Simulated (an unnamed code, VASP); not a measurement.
# PbS in two plane-wave programs, part 2 of 2

One calculation is typed for both programs; each brings its own data sets. How far apart do they land? The cell is taken from a series of runs on this material, whose earlier steps may have relaxed, scaled, displaced or heated it; both programs get it as it stands.

VASP 6.6.1 and the unnamed code.

So far. Step 2 (unnamed code: single point, HSE06): The run ends at a pressure of 3.04 GPa.

### 3. VASP: single point, HSE06

Level of this step: HSE06; plane waves and PAW (Pb_d, S) (VASP).

The same cell, functional, mesh and smearing now go to VASP, with its own data sets.

Lines of VASP's logs that name or quote its potential files are left out.

The run reads the wave functions of an earlier VASP run, which isn't shown here.

The input, INCAR:

```
SYSTEM = PbS
PREC = Accurate
ENCUT = 400
EDIFF = 1E-06
NELM = 100
ISMEAR = -1
SIGMA = 0.02
LREAL = .FALSE.
ALGO = Normal
LHFCALC = .TRUE.
AEXX = 0.25
GGA = PE
HFSCREEN = 0.208
LASPH = .TRUE.
NBANDS = 26
PRECFOCK = Fast
LORBIT = 11
LWAVE = .FALSE.
LCHARG = .FALSE.
KPAR = 8
ISIF = 2
```

The input, POSCAR:

```
PbS
1.0
    4.1321916900      0.0000000000      0.0000000000
    0.0000000000      4.1321916900      0.0000000000
    0.0000000000      0.0000000000      5.9127401989
Pb S
2 2
Direct
    0.0000000000      0.0000000000      0.0000000000
    0.5000000000      0.5000000000      0.5000000000
    0.0000000000      0.0000000000      0.5000000000
    0.5000000000      0.5000000000      0.0000000000
```

The input, KPOINTS:

```
Automatic mesh
0
Gamma
5 5 3
0 0 0
```

PAW data sets: Pb_d and S (PBE family, release 64).

Started as:

```console
$ mpirun -np 8 vasp_std
```

Numbers of over 12 decimals in the logs are rounded to 6 here.

Log:

```text
[banner, memory and clock lines left out]
running    8 mpi-ranks, on    1 nodes
 distrk:  each k-point on    1 cores,    8 groups
 distr:  one band on    1 cores,    1 groups

 POSCAR found type information on POSCAR PbS
 POSCAR found :  2 types and       4 ions
|                                                                             |
|           W    W    AA    RRRRR   N    N  II  N    N   GGGG   !!!           |
|           W    W   A  A   R    R  NN   N  II  NN   N  G    G  !!!           |
|           W    W  A    A  R    R  N N  N  II  N N  N  G       !!!           |
|           W WW W  AAAAAA  RRRRR   N  N N  II  N  N N  G  GGG   !            |
|           WW  WW  A    A  R   R   N   NN  II  N   NN  G    G                |
|           W    W  A    A  R    R  N    N  II  N    N   GGGG   !!!           |
|                                                                             |
|     For optimal performance we recommend to set                             |
|       NCORE = 2 up to number-of-cores-per-socket                            |
|     NCORE specifies how many cores store one orbital (NPAR=cpu/NCORE).      |
|     This setting can greatly improve the performance of VASP for DFT.       |
|     The default, NCORE=1 might be grossly inefficient on modern             |
|     multi-core architectures or massively parallel machines. Do your        |
|     Unfortunately you need to use the default for GW and RPA                |
|     calculations (for HF NCORE is supported but not extensively tested      |
|     yet).                                                                   |
|                                                                             |

 LDA part: xc-table for (Slater+PW92), standard interpolation
 found WAVECAR, reading the header
 POSCAR, INCAR and KPOINTS ok, starting setup
 FFT: planning ... GRIDC
 FFT: planning ... GRID_SOFT
 FFT: planning ... GRID
 reading WAVECAR
 the WAVECAR file was read successfully
 initial charge from wavefunction
 entering main loop
       N       E                     dE             d eps       ncg     rms          rms(c)
DAV:   1    -0.208181638024E+02   -0.20818E+02   -0.80714E-01   708   0.924E+00    0.123E+00
DAV:   2    -0.208273329868E+02   -0.91692E-02   -0.60812E-02   768   0.133E+00    0.728E-01
DAV:   3    -0.208259183929E+02    0.14146E-02   -0.63068E-03   856   0.726E-01    0.439E-01
DAV:   4    -0.208256026075E+02    0.31579E-03   -0.83421E-04   776   0.270E-01    0.254E-01
DAV:   5    -0.208255372138E+02    0.65394E-04   -0.12829E-04   848   0.118E-01    0.140E-01
DAV:   6    -0.208255072607E+02    0.29953E-04   -0.19832E-05   742   0.500E-02    0.711E-02
DAV:   7    -0.208254983962E+02    0.88646E-05   -0.91282E-06   600   0.251E-02    0.336E-02
DAV:   8    -0.208254964902E+02    0.19060E-05   -0.25974E-06   618   0.126E-02    0.171E-02
DAV:   9    -0.208254963374E+02    0.15277E-06   -0.83059E-07   408   0.718E-03
   1 F= -.20825496E+02 E0= -.20825496E+02  d E =-.340923E-10
```

Hardware: 8 MPI ranks of Intel Xeon Platinum 8488C (Sapphire Rapids), shared host.

Parts of OUTCAR (step 3):

```text
ion  position               nearest neighbor table
   1  0.000  0.000  0.000-   4 2.92   4 2.92   4 2.92   4 2.92   3 2.96   3 2.96
   2  0.500  0.500  0.500-   3 2.92   3 2.92   3 2.92   3 2.92   4 2.96   4 2.96
   3  0.000  0.000  0.500-   2 2.92   2 2.92   2 2.92   2 2.92   1 2.96   1 2.96
   4  0.500  0.500  0.000-   1 2.92   1 2.92   1 2.92   1 2.92   2 2.96   2 2.96

  LATTYP: Found a simple tetragonal cell.
 ALAT       =     4.1321916900
 C/A-ratio  =     1.4308968805

 Subroutine GETGRP returns: Found 16 space group operations
 (whereof 16 operations were pure point group operations)

The static configuration has the point symmetry D_4h.

 Found     12 irreducible k-points:

   k-points           NKPTS =     12   k-points in BZ     NKDIM =     75   number of bands    NBANDS=     26

   dimension x,y,z NGX =    28 NGY =   28 NGZ =   40
   dimension x,y,z NGXF=    56 NGYF=   56 NGZF=   80

   ENCUT  =  400.0 eV  29.40 Ry    5.42 a.u.   6.74  6.74  9.64*2*pi/ulx,y,z

   NELECT =      40.0000    total number of electrons

 k-points in reciprocal lattice and weights: Automatic mesh
   0.00000000  0.00000000  0.00000000       0.013
   0.20000000  0.00000000  0.00000000       0.053
   0.40000000  0.00000000  0.00000000       0.053
   0.20000000  0.20000000  0.00000000       0.053
   0.40000000  0.20000000  0.00000000       0.107
   0.40000000  0.40000000  0.00000000       0.053
   0.00000000  0.00000000  0.33333333       0.027
   0.20000000  0.00000000  0.33333333       0.107
   0.40000000  0.00000000  0.33333333       0.107
   0.20000000  0.20000000  0.33333333       0.107
   0.40000000  0.20000000  0.33333333       0.213
   0.40000000  0.40000000  0.33333333       0.107

  exchange ACFDT corr.  =         0.00000000  see jH, gK, PRB 81, 115126

 average (electrostatic) potential at core
       1 -85.4056       2 -85.4056       3 -81.5214       4 -81.5214

 E-fermi :   5.9510

 k-point     1 :       0.0000    0.0000    0.0000
  band No.  band energies     occupation
    ...
     16       1.8174      2.00000
     17       1.8174      2.00000
     18       3.2065      2.00000
     19       3.2065      2.00000
     20       3.3110      2.00000
     21      10.2280      0.00000
     22      11.9499      0.00000
     23      12.2283      0.00000
     24      12.2283      0.00000
     25      12.4778      0.00000
    ...

 k-point     2 :       0.2000    0.0000    0.0000
  band No.  band energies     occupation
    ...
     16       2.2021      2.00000
     17       2.7462      2.00000
     18       3.0023      2.00000
     19       3.4639      2.00000
     20       4.1626      2.00000
     21       9.9718      0.00000
     22      10.2282      0.00000
     23      10.5191      0.00000
     24      11.1270      0.00000
     25      11.3984      0.00000
    ...

 k-point     3 :       0.4000    0.0000    0.0000
  band No.  band energies     occupation
    ...
     16       2.1146      2.00000
     17       3.1417      2.00000
     18       3.7701      2.00000
     19       4.3744      2.00000
     20       5.4031      2.00000
     21       7.7858      0.00000
     22       8.6082      0.00000
     23       8.9286      0.00000
     24       9.4671      0.00000
     25      10.6545      0.00000
    ...

  Total        2.4970670      2.4970670      0.5581422      0.0000000     -0.0000000      0.0000000
  in kB       39.6269879     39.6269879      8.8573897      0.0000000     -0.0000000      0.0000000
  external PRESSURE =      29.3704551 kB  Pullay stress =       0.0000000 kB

  energy-cutoff  :      400.00
  volume of cell :      100.96
      direct lattice vectors                 reciprocal lattice vectors
     4.132191690  0.000000000  0.000000000     0.242002326  0.000000000  0.000000000
     0.000000000  4.132191690  0.000000000     0.000000000  0.242002326  0.000000000
     0.000000000  0.000000000  5.912740199     0.000000000  0.000000000  0.169126322

 POSITION                                       TOTAL-FORCE (eV/Angst)
 -----------------------------------------------------------------------------------
      0.00000      0.00000      0.00000         0.000000     -0.000000      0.000000
      2.06610      2.06610      2.95637         0.000000      0.000000      0.000000
      0.00000      0.00000      2.95637         0.000000      0.000000     -0.000000
      2.06610      2.06610      0.00000         0.000000      0.000000      0.000000
 -----------------------------------------------------------------------------------
    total drift:                                0.000001      0.000003     -0.000001

  FREE ENERGIE OF THE ION-ELECTRON SYSTEM (eV)
  ---------------------------------------------------
  free  energy   TOTEN  =       -20.8254963374 eV

  energy  without entropy=      -20.8254963374  energy(sigma->0) =      -20.82549634

 total charge
# of ion       s       p       d       tot
------------------------------------------
    1        1.518   0.494   9.853  11.865
    2        1.518   0.494   9.853  11.865
    3        1.347   2.364   0.000   3.711
    4        1.347   2.364   0.000   3.711
--------------------------------------------------
tot          5.729   5.716  19.707  31.152

[... 3 further parts left out ...]
```

The run ends at a pressure of 2.94 GPa.

### 4. Differences

Known differences besides the potentials themselves: exact exchange at q = 0 is treated differently, which shows on coarse meshes; VASP keeps PBE cores, the unnamed code makes them for the functional; the cutoff is 600 eV in the unnamed code and 400 eV in VASP; VASP takes a coarser grid for exact exchange (PRECFOCK = Fast). Total energies have different zeros and are not compared.

The two programs side by side:

| quantity | unnamed code | VASP | difference |
| --- | --- | --- | --- |
| pressure (GPa) | 3.04 | 2.94 | +0.11 |
| gap on the k mesh (eV) | 1.903 | 1.902 | +0.001 |

A gap on the mesh is an upper bound, since the band edges may lie between its points; neither run holds spin-orbit coupling, which can move the band edges of a compound of Pb.

### 5. Results

| Item | Value |
| --- | --- |
| difference in gap on the k mesh (single point, HSE06) | 0.0013 eV |

In words: The difference in gap on the k mesh is 0.0013 eV (single point, HSE06), within the 0.08 eV picked in this series as the mark of a large difference. Such differences can come from data sets, numerical settings and the points named under the comparisons, not from the functional's error against experiment.

[Lines on the potential files, build, host, timing and source positions are cut from VASP's logs without a mark.]

[Logs are printed without paths, hosts, clocks, repeated set-up lines and the standing remarks that a program may print on its own settings, such as how far it seeks lower states.]

[Hosts, paths, dates, database ids (printed as entryN), source tags and the programs' standing remarks are cut or masked in the printed files.]

[VASP runs that did not converge can be left out without a line of their own.]
